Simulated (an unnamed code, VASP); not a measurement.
# AlAsH4 (AlAs wire along [110], 2 atoms a period, H-terminated) in two plane-wave programs, part 2 of 2

One calculation is typed for both programs; each brings its own data sets. How far apart do they land? Of the first pair: The structure shown is the start of the unnamed-code relaxation below; VASP solves that cell, so the two are compared at the walk's first step.

VASP 6.6.1 and the unnamed code.

So far: Set-up; the unnamed code: relaxation, PBE; VASP: single point, PBE, start cell, pair 1.

**4. Side by side**

Known differences besides the potentials themselves: the data sets hold 22 valence electrons in the unnamed code (on its default PAW (the set named soft_2) files) and 12 in VASP; the cutoff is 420 eV in the unnamed code and 400 eV in VASP. Total energies have different zeros and are not compared.

Forces (eV/Å; atoms numbered as in POSCAR):

| atom | unnamed code x, y, z | VASP x, y, z |
| --- | --- | --- |
| H1 | 0.097, -0.542, 0.000 | 0.094, -0.548, 0.000 |
| H2 | 0.014, 0.766, 0.000 | 0.060, 0.705, 0.000 |
| H3 | 0.014, -0.766, 0.000 | 0.060, -0.705, 0.000 |
| H4 | 0.097, 0.542, 0.000 | 0.094, 0.548, 0.000 |
| Al5 | -0.322, 0.000, 0.000 | -0.321, 0.000, 0.000 |
| As6 | 0.101, 0.000, 0.000 | 0.014, 0.000, 0.000 |

The forces differ by 33 meV/Å r.m.s., which is 10.6 % of the r.m.s. force of 0.309 eV/Å (both taken over all components).

**5. The unnamed code: relaxation, PBE**

This run makes the geometry at which the two programs are then compared. The cell compared in this pair holds 395.64 Å³, against 380.69 Å³ for the pair before.

The structure compared here is the end of the unnamed-code relaxation.

This is the run of step 2 again, met here at its other cell.

**6. VASP: single point, PBE, cell relaxed in part, pair 2**

The same cell, functional, mesh and smearing now go to VASP, with its own data sets.

INCAR

```
SYSTEM = AlAsH4
PREC = Accurate
ENCUT = 500
EDIFF = 1E-06
NELM = 120
ISMEAR = -1
SIGMA = 0.05
LREAL = .FALSE.
ALGO = Normal
GGA = PE
NBANDS = 12
LORBIT = 11
LWAVE = .FALSE.
LCHARG = .FALSE.
ISIF = 2
LASPH = .TRUE.
GGA_COMPAT = .FALSE.
EFERMI = MIDGAP
KPAR = 2
```

POSCAR

```
AlAsH4
1.0
   10.0340000000      0.0000000000      0.0000000000
    0.0000000000      9.3640000000      0.0000000000
    0.0000000000      0.0000000000      4.2107762006
H Al As
4 1 1
Direct
    0.3480324223      0.3495654418      0.0000000000
    0.6606399320      0.3781379364      0.5000000000
    0.6606399320      0.6218406269      0.5000000000
    0.3480324223      0.6504131215      0.0000000000
    0.4224658851      0.4999892817      0.0000000000
    0.5612902163      0.4999892817      0.5000000000
```

KPOINTS

```
Automatic mesh
0
Gamma
1 1 20
0 0 0
```

The projector-augmented-wave data sets are H, Al and As (PBE family, release 64).

Started as:

```bash
$ mpirun -np 2 vasp_std
```

Numbers of over 12 decimals in the logs are rounded to 6 here.

Output:

```text
[... set-up lines as in an earlier step ...]
 entering main loop
       N       E                     dE             d eps       ncg     rms          rms(c)
DAV:   1     0.528064587638E+02    0.52806E+02   -0.31342E+03   264   0.608E+02
DAV:   2    -0.142740752856E+02   -0.67081E+02   -0.62366E+02   376   0.102E+02
DAV:   3    -0.227255717496E+02   -0.84515E+01   -0.84115E+01   344   0.485E+01
DAV:   4    -0.229666523723E+02   -0.24108E+00   -0.24086E+00   384   0.965E+00
[...]
DAV:  17    -0.214747773958E+02   -0.42985E-04   -0.66352E-06   324   0.106E-02    0.119E-03
DAV:  18    -0.214747940129E+02   -0.16617E-04   -0.29113E-06   308   0.636E-03    0.520E-04
DAV:  19    -0.214747945178E+02   -0.50488E-06   -0.49718E-08   412   0.109E-03
   1 F= -.21474795E+02 E0= -.21474795E+02  d E =-.123447E-17
```

Parts of OUTCAR (step 6):

```text
  Total        0.0216926      0.1084712     -0.0184828      0.0000000      0.0000000      0.0000000
  in kB        0.0878464      0.4392658     -0.0748482      0.0000000      0.0000000      0.0000000
  external PRESSURE =       0.1507547 kB  Pullay stress =       0.0000000 kB

 POSITION                                       TOTAL-FORCE (eV/Angst)
 -----------------------------------------------------------------------------------
      3.49216      3.27333      0.00000         0.000465      0.002027      0.000000
      6.62886      3.54088      2.10539         0.058168     -0.063634      0.000000
      6.62886      5.82292      2.10539         0.058168      0.063634      0.000000
      3.49216      6.09047      0.00000         0.000465     -0.002027      0.000000
      4.23902      4.68190      0.00000        -0.006154      0.000000      0.000000
      5.63199      4.68190      2.10539        -0.111111      0.000000      0.000000
 -----------------------------------------------------------------------------------
    total drift:                                0.000009     -0.000000      0.000000

  FREE ENERGIE OF THE ION-ELECTRON SYSTEM (eV)
  ---------------------------------------------------
  free  energy   TOTEN  =       -21.4747945178 eV

  energy  without entropy=      -21.4747945178  energy(sigma->0) =      -21.47479452

[... 1 part as in an earlier step ...]

[... 2 further parts left out ...]
[key lines of the parts left out:]
E-fermi :  -3.1749
```

**7. Comparison**

What differs besides the data sets and the points named for the pairs above, as far as they apply: the data sets hold 22 valence electrons in the unnamed code (on its default PAW (the set named soft_2) files) and 12 in VASP; the cutoff is 420 eV in the unnamed code and 500 eV in VASP; the unnamed code's pressure holds a Pulay correction, VASP's none. Total energies have different zeros and are not compared.

Compared:

| quantity | unnamed code | VASP | difference |
| --- | --- | --- | --- |
| pressure (GPa) | 0.00 | 0.02 | -0.01 |
| gap on the k mesh (eV) | 3.979 | 3.977 | +0.002 |

Forces (eV/Å; atoms numbered as in POSCAR):

| atom | unnamed code x, y, z | VASP x, y, z |
| --- | --- | --- |
| H1 | 0.000, 0.000, 0.000 | 0.000, 0.002, 0.000 |
| H2 | -0.001, 0.001, 0.000 | 0.058, -0.064, 0.000 |
| H3 | -0.001, -0.001, 0.000 | 0.058, 0.064, 0.000 |
| H4 | 0.000, 0.000, 0.000 | 0.000, -0.002, 0.000 |
| Al5 | 0.000, 0.000, 0.000 | -0.006, 0.000, 0.000 |
| As6 | 0.000, 0.000, 0.000 | -0.111, 0.000, 0.000 |

The forces differ by 39 meV/Å r.m.s., where the r.m.s. force is 0.000 eV/Å in the unnamed code and 0.039 eV/Å in VASP: the atoms lie near their places of rest in the unnamed code, so a percentage would say little (all taken over all components). A gap on the mesh is an upper bound, since the band edges may lie between its points.

**8. Summary of results**

```json
{
  "r.m.s. force difference (single point, PBE, start cell, pair 1)": "11 % of the r.m.s. force",
  "r.m.s. force difference (single point, PBE, cell relaxed in part, pair 2)": "39 meV/Å"
}
```

In words: The r.m.s. force difference is 11 % of the r.m.s. force (single point, PBE, start cell, pair 1), beyond the 3 % picked in this series as the mark of a large difference. The data sets hold unlike numbers of valence electrons (22 in the unnamed code and 12 in VASP), so part of the differences may come from the potentials. What causes the difference of the single point, PBE, start cell, pair 1 pair stays open here. What causes the difference of the single point, PBE, cell relaxed in part, pair 2 pair stays open here. Such differences can come from data sets, numerical settings and the points named under the comparisons, not from the functional's error against experiment.

[Lines on the potential files, build, host, timing and source positions are cut from VASP's logs without a mark.]

[Logs are printed without paths, hosts, clocks, repeated set-up lines and the standing remarks that a program may print on its own settings, such as how far it seeks lower states.]

[Hosts, paths, dates, database ids (printed as entryN), source tags and the programs' standing remarks are cut or masked in the printed files.]

[VASP runs that did not converge can be left out without a line of their own.]
